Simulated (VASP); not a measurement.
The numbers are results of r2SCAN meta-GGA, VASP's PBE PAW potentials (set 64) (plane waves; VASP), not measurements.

A VASP calculation is set up with these files.

**INCAR**
```
SYSTEM = BAs
PREC = Accurate
ENCUT = 600
EDIFF = 1E-7
NELM = 100
ALGO = Normal
LREAL = .FALSE.
LASPH = .TRUE.
ISMEAR = 0
SIGMA = 0.05
METAGGA = R2SCAN
LMIXTAU = .TRUE.
LMAXMIX = 4
LWAVE = .FALSE.
LCHARG = .FALSE.
ISIF = 2
```

### KPOINTS
```
Automatic mesh
0
Gamma
10 10 10
0 0 0
```

**POSCAR**
```
BAs
1
   -0.0000000000     2.3932101388     2.3932101388
    2.3932101388    -0.0000000000     2.3932101388
    2.3932101388     2.3932101388    -0.0000000000
B As
1 1
Direct
  0.0000000000   0.0000000000   0.0000000000
  0.2917848806   0.2917848806   0.2082151194
```

POTCAR, in this order: B As (PBE.64 set). Program: vasp_std.

The run wrote:

**OSZICAR**
```
       N       E                     dE             d eps       ncg     rms          rms(c)
DAV:   1     0.567623874380E+01    0.56762E+01   -0.44018E+03  2736   0.102E+03
DAV:   2    -0.231117591252E+02   -0.28788E+02   -0.27943E+02  4096   0.118E+02
DAV:   3    -0.235343975133E+02   -0.42264E+00   -0.42264E+00  3072   0.193E+01
DAV:   4    -0.235351598887E+02   -0.76238E-03   -0.76238E-03  4232   0.848E-01
DAV:   5    -0.235351602134E+02   -0.32467E-06   -0.32551E-06  3128   0.115E-02    0.505E+00
DAV:   6    -0.218757562605E+02    0.16594E+01   -0.11130E+00  3320   0.741E+00    0.292E+00
DAV:   7    -0.217028980514E+02    0.17286E+00   -0.44105E-01  2944   0.434E+00    0.871E-01
DAV:   8    -0.217591873678E+02   -0.56289E-01   -0.20883E-01  2736   0.420E+00    0.389E-01
DAV:   9    -0.218944158204E+02   -0.13523E+00   -0.20422E-02  2912   0.135E+00    0.188E-01
DAV:  10    -0.219028597033E+02   -0.84439E-02   -0.67966E-04  4168   0.264E-01    0.166E-01
DAV:  11    -0.219235952251E+02   -0.20736E-01   -0.50269E-03  2752   0.828E-01    0.501E-02
DAV:  12    -0.219259047969E+02   -0.23096E-02   -0.30326E-03  4048   0.593E-01    0.264E-02
DAV:  13    -0.219261347725E+02   -0.22998E-03   -0.74366E-05  2848   0.941E-02    0.172E-02
DAV:  14    -0.219262174347E+02   -0.82662E-04   -0.22582E-05  3448   0.563E-02    0.286E-03
DAV:  15    -0.219262151779E+02    0.22568E-05   -0.31238E-06  3240   0.225E-02    0.108E-03
DAV:  16    -0.219262167132E+02   -0.15353E-05   -0.49846E-07  3176   0.782E-03    0.746E-04
DAV:  17    -0.219262163931E+02    0.32010E-06   -0.48994E-07  2952   0.731E-03    0.303E-04
DAV:  18    -0.219262167116E+02   -0.31852E-06   -0.85876E-08  1392   0.254E-03    0.133E-04
DAV:  19    -0.219262166575E+02    0.54092E-07   -0.53148E-09  1368   0.674E-04
   1 F= -.21926217E+02 E0= -.21926173E+02  d E =-.878579E-04
```

**OUTCAR**
```
------------------------ aborting loop because EDIFF is reached ----------------------------------------
  FORCE on cell =-STRESS in cart. coord.  units (eV):
  Direction    XX          YY          ZZ          XY          YZ          ZX
  --------------------------------------------------------------------------------------
  Total        0.6490074      0.6490074      0.0657502     -1.3913095      0.0000000      0.0000000
  in kB       37.9304284     37.9304284      3.8426892    -81.3133442      0.0000000      0.0000000
  external PRESSURE =      26.5678487 kB  Pullay stress =       0.0000000 kB
  volume of cell :       27.41
      direct lattice vectors                 reciprocal lattice vectors
     0.000000000  2.393210139  2.393210139    -0.208924403  0.208924403  0.208924403
     2.393210139  0.000000000  2.393210139     0.208924403 -0.208924403  0.208924403
     2.393210139  2.393210139  0.000000000     0.208924403  0.208924403 -0.208924403
 POSITION                                       TOTAL-FORCE (eV/Angst)
 -----------------------------------------------------------------------------------
      0.00000      0.00000      0.00000         0.000000      0.000000      3.220691
      1.19661      1.19661      1.39661         0.000000      0.000000     -3.220691
 -----------------------------------------------------------------------------------
    total drift:                                0.000000      0.000000     -0.000038
  FREE ENERGIE OF THE ION-ELECTRON SYSTEM (eV)
  ---------------------------------------------------
  free  energy   TOTEN  =       -21.9262166575 eV

  energy  without entropy=      -21.9261287996  energy(sigma->0) =      -21.92617273
```
(Selected blocks of OUTCAR.)

The compound is BAs in the zinc blende structure. This cell was strained or had an atom moved on purpose.
